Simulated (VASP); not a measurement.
OSZICAR of a VASP run on Na2S (antifluorite):

**OSZICAR**
```
       N       E                     dE             d eps       ncg     rms          rms(c)
DAV:   1     0.145936458437E+03    0.14594E+03   -0.10489E+04   448   0.148E+03
DAV:   2     0.981040431250E+00   -0.14496E+03   -0.14205E+03   478   0.377E+02
DAV:   3    -0.104920801685E+02   -0.11473E+02   -0.11431E+02   568   0.104E+02
DAV:   4    -0.106898306092E+02   -0.19775E+00   -0.19744E+00   574   0.148E+01
DAV:   5    -0.106939196039E+02   -0.40890E-02   -0.40889E-02   570   0.203E+00    0.386E+00
DAV:   6    -0.990758059890E+01    0.78634E+00   -0.16606E+00   562   0.704E+00    0.328E+00
DAV:   7    -0.984695886755E+01    0.60622E-01   -0.26629E-01   508   0.276E+00    0.207E+00
DAV:   8    -0.985490716057E+01   -0.79483E-02   -0.14787E-02   454   0.130E+00    0.418E-01
DAV:   9    -0.985558680426E+01   -0.67964E-03   -0.19587E-03   586   0.426E-01    0.173E-01
DAV:  10    -0.985659290466E+01   -0.10061E-02   -0.10342E-03   448   0.198E-01    0.438E-02
DAV:  11    -0.985663763708E+01   -0.44732E-04   -0.76800E-05   490   0.926E-02    0.324E-02
DAV:  12    -0.985664293275E+01   -0.52957E-05   -0.16459E-05   466   0.253E-02    0.221E-02
DAV:  13    -0.985664191299E+01    0.10198E-05   -0.27926E-06   564   0.112E-02    0.461E-03
DAV:  14    -0.985664207839E+01   -0.16540E-06   -0.32920E-07   320   0.303E-03
   1 F= -.79159612E+01 E0= -.79159612E+01  d E =-.791596E+01
```

Task: Which electronic solver shows in the log?

Result: It is blocked Davidson (ALGO = Normal, or the opening steps of other solvers). The INCAR had ALGO = Normal.

Task: Can the final energy be trusted as converged?

Result: The run converged. It stopped with EDIFF = 1E-6, NELM = 100, NSW = 40 and EDIFFG = -0.02 after 1 ionic step (PBE GGA, plane waves, VASP's PBE PAW potentials (set 64)).

The compound is Na2S in the antifluorite structure. This run is itself a relaxation under an external pressure of 5 GPa (PSTRESS = 50), so F and E0 in the last line are enthalpies: they include the pV term, which the energies in the DAV lines lack.
